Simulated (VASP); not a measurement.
Consider the following.

```
CELL_PARAMETERS angstrom
     -3.25255     3.25255     6.41992
      3.25255    -3.25255     6.41992
      3.25255     3.25255    -6.41992
ATOMIC_POSITIONS crystal
  Ag 0.75000 0.25000 0.50000
  Ag 0.00000 0.00000 0.00000
  In 0.25000 0.75000 0.50000
  In 0.50000 0.50000 0.00000
  Te 0.12128 0.12500 0.49628
  Te 0.62872 0.62500 0.50372
  Te 0.37500 0.87872 0.00372
  Te 0.87500 0.37128 0.99628
```

These are r2SCAN meta-GGA, VASP's PBE PAW potentials (set 64) (plane waves; VASP) values and carry that method's errors. Numerical set-up: 400 eV cut-off, 6×6×6 Γ-centred mesh, tetrahedra with Blöchl corrections, potentials Ag In_d Te.

Unless said otherwise, spin-orbit coupling is left out, though it shifts the bands of the heavy elements here.

Give the energies of bands 29 to 42 at the high-symmetry points, in eV from the valence-band maximum.

```csv
band,Γ,X,P,N,M,S,R
29,-3.08,-2.49,-2.11,-2.83,-2.71,-2.55,-2.49
30,-2.58,-2.49,-2.11,-2.64,-2.71,-2.44,-2.49
31,-2.30,-1.38,-1.58,-2.05,-1.78,-2.40,-1.61
32,-1.93,-1.38,-1.58,-1.82,-1.78,-2.01,-1.61
33,-1.93,-0.91,-0.88,-1.63,-1.30,-1.71,-0.95
34,-0.09,-0.91,-0.88,-1.25,-1.30,-1.38,-0.95
35,-0.09,-0.53,-0.76,-1.22,-0.97,-0.81,-0.72
36,0.00,-0.53,-0.76,-0.59,-0.97,-0.60,-0.72
37,0.54,1.27,1.59,2.05,1.81,1.92,1.50
38,2.20,1.27,1.59,2.42,1.81,2.23,1.50
39,2.36,3.27,3.07,3.27,2.36,2.74,3.67
40,3.82,3.27,3.07,3.91,2.36,3.48,3.67
41,3.82,4.50,4.29,4.12,3.10,4.24,3.94
42,4.11,4.54,4.29,4.36,3.10,4.26,3.94
```

The gap is direct, 0.54 eV, from the valence maximum at Γ to the conduction minimum at Γ.

The structure was generated: InAgTe2 was put into the chalcopyrite type (I-42d), which need not be its known phase. It was relaxed first.
